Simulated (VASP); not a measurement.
Level of theory: PBE GGA with D4 dispersion, VASP's PBE PAW potentials (set 64) (plane waves; VASP 6.6.1).

VASP input:

**INCAR**
```
SYSTEM  =  BN
PREC  =  Accurate; ENCUT  =  520; LREAL  =  .False.
LASPH  =  .True.
EDIFF  =  1E-6; NELM  =  100; ALGO  =  Normal
ISMEAR  =  0; SIGMA  =  0.05
GGA  =  PE; IVDW  =  13
IBRION  =  2; NSW  =  60; ISIF  =  3
EDIFFG  =  -0.01
LWAVE  =  .False.; LCHARG  =  .False.
```

### KPOINTS
```
Automatic mesh
0
Gamma
11 11 11
0 0 0
```

File POSCAR:
```
BN
1
    0.0000000000     1.8075000000     1.8075000000
    1.8075000000     0.0000000000     1.8075000000
    1.8075000000     1.8075000000     0.0000000000
B N
1 1
Direct
  0.0000000000   0.0000000000   0.0000000000
  0.2500000000   0.2500000000   0.2500000000
```

POTCAR, in this order: B N (PBE.64 set). Program: vasp_std.

Output

**OSZICAR**
```
       N       E                     dE             d eps       ncg     rms          rms(c)
DAV:   1     0.951533785943E+01    0.95153E+01   -0.53828E+03   960   0.101E+03
DAV:   2    -0.182155380274E+02   -0.27731E+02   -0.27232E+02  1224   0.173E+02
DAV:   3    -0.184147243354E+02   -0.19919E+00   -0.19919E+00  1040   0.183E+01
DAV:   4    -0.184149087445E+02   -0.18441E-03   -0.18441E-03  1216   0.485E-01
DAV:   5    -0.184149088369E+02   -0.92419E-07   -0.92419E-07   984   0.757E-03    0.670E+00
DAV:   6    -0.175376560068E+02    0.87725E+00   -0.34323E+00  1136   0.136E+01    0.329E+00
DAV:   7    -0.174641381866E+02    0.73518E-01   -0.95043E-02  1160   0.301E+00    0.191E+00
DAV:   8    -0.174495041164E+02    0.14634E-01   -0.41650E-02  1024   0.187E+00    0.193E-01
DAV:   9    -0.174497197214E+02   -0.21560E-03   -0.56108E-04   920   0.257E-01    0.760E-02
DAV:  10    -0.174497948458E+02   -0.75124E-04   -0.13741E-04  1272   0.119E-01    0.155E-02
DAV:  11    -0.174497995534E+02   -0.47076E-05   -0.76091E-06  1024   0.271E-02    0.679E-03
DAV:  12    -0.174497995540E+02   -0.60390E-09   -0.12979E-06   472   0.964E-03
   1 F= -.17926344E+02 E0= -.17926344E+02  d E =-.179263E+02
       N       E                     dE             d eps       ncg     rms          rms(c)
DAV:   1    -0.174471445843E+02    0.26550E-02   -0.80158E-02   960   0.294E+00    0.365E-01
DAV:   2    -0.174447791765E+02    0.23654E-02   -0.10881E-02  1008   0.815E-01    0.995E-02
DAV:   3    -0.174446710244E+02    0.10815E-03   -0.31056E-04  1048   0.180E-01    0.413E-02
DAV:   4    -0.174446374052E+02    0.33619E-04   -0.47723E-05  1032   0.636E-02    0.114E-02
DAV:   5    -0.174446372382E+02    0.16692E-06   -0.18018E-06   816   0.113E-02
   2 F= -.17926315E+02 E0= -.17926315E+02  d E =0.295924E-04
       N       E                     dE             d eps       ncg     rms          rms(c)
DAV:   1    -0.174484305549E+02   -0.37931E-02   -0.20274E-02   952   0.147E+00    0.184E-01
DAV:   2    -0.174478253125E+02    0.60524E-03   -0.27971E-03  1000   0.412E-01    0.498E-02
DAV:   3    -0.174477971695E+02    0.28143E-04   -0.77771E-05  1048   0.907E-02    0.208E-02
DAV:   4    -0.174477875045E+02    0.96650E-05   -0.12254E-05  1032   0.321E-02    0.569E-03
DAV:   5    -0.174477871799E+02    0.32455E-06   -0.45801E-07   472   0.573E-03
   3 F= -.17926873E+02 E0= -.17926873E+02  d E =-.528536E-03
```

**OUTCAR**
```
------------------------ aborting loop because EDIFF is reached ----------------------------------------
  Edisp (eV):   -0.47909
  FORCE on cell =-STRESS in cart. coord.  units (eV):
  Direction    XX          YY          ZZ          XY          YZ          ZX
  --------------------------------------------------------------------------------------
  Total       0.00058     0.00058     0.00058     0.00000     0.00000     0.00000
  in kB       0.07934     0.07934     0.07934     0.00000     0.00000     0.00000
  external pressure =        0.08 kB  Pullay stress =        0.00 kB
  volume of cell :       11.74
      direct lattice vectors                 reciprocal lattice vectors
     0.000000000  1.803811460  1.803811460    -0.277190832  0.277190832  0.277190832
     1.803811460  0.000000000  1.803811460     0.277190832 -0.277190832  0.277190832
     1.803811460  1.803811460  0.000000000     0.277190832  0.277190832 -0.277190832
  FREE ENERGIE OF THE ION-ELECTRON SYSTEM (eV)
  ---------------------------------------------------
  free  energy   TOTEN  =       -17.9268729163 eV

  energy  without entropy=      -17.9268729163  energy(sigma->0) =      -17.92687292

 reached required accuracy - stopping structural energy minimisation
```
(Selected blocks of OUTCAR.)

### CONTCAR
```
BN
   1.00000000000000
     0.0000000000000000    1.8038114603146920    1.8038114603146920
     1.8038114603146920    0.0000000000000000    1.8038114603146920
     1.8038114603146920    1.8038114603146920    0.0000000000000000
  B               N
     1     1
Direct
     0.0000000000000000    0.0000000000000000    0.0000000000000000
     0.2500000000000000    0.2500000000000000    0.2500000000000000
```

**OUTCAR**
```
 val. band max:        7.4786965500   @ k =   0.0000   0.0000   0.0000

 cond. band min:      12.0489681131   @ k =   0.4545   0.4545   0.0000


 Fermi energy:         7.7751266540

 k-point     1 :       0.0000    0.0000    0.0000
  band No.  band energies     occupation
      1     -12.8219      2.00000
      2       7.4787      2.00000
      3       7.4787      2.00000
      4       7.4787      2.00000
      5      16.3277      0.00000
      6      16.3277      0.00000
      7      16.3277      0.00000
      8      17.9279      0.00000

 k-point     2 :       0.0909    0.0000    0.0000
  band No.  band energies     occupation
      1     -12.6198      2.00000
      2       6.4048      2.00000
      3       7.2644      2.00000
      4       7.2644      2.00000
      5      16.5771      0.00000
      6      16.6523      0.00000
      7      16.6523      0.00000
      8      18.5851      0.00000

 k-point     3 :       0.1818    0.0000    0.0000
  band No.  band energies     occupation
      1     -12.0227      2.00000
      2       4.0142      2.00000
      3       6.7613      2.00000
      4       6.7613      2.00000
      5      16.9349      0.00000
      6      17.3695      0.00000
      7      17.3695      0.00000
      8      20.0629      0.00000

 k-point     4 :       0.2727    0.0000    0.0000
  band No.  band energies     occupation
      1     -11.0659      2.00000
      2       1.3002      2.00000
      3       6.2132      2.00000
      4       6.2132      2.00000
      5      17.2697      0.00000
      6      17.9740      0.00000
      7      17.9740      0.00000
      8      21.4337      0.00000

 k-point     5 :       0.3636    0.0000    0.0000
  band No.  band energies     occupation
      1      -9.8566      2.00000
      2      -1.2150      2.00000
      3       5.7850      2.00000
      4       5.7850      2.00000
      5      17.5387      0.00000
      6      18.2083      0.00000
      7      18.2083      0.00000
...
```

The compound is BN in the zinc blende structure. This run relaxes it. Symmetry was kept, so distortions that lower it aren't found. The 11×11×11 mesh misses the X point, where the conduction band has its minimum, so the printed band edges give too wide a gap.
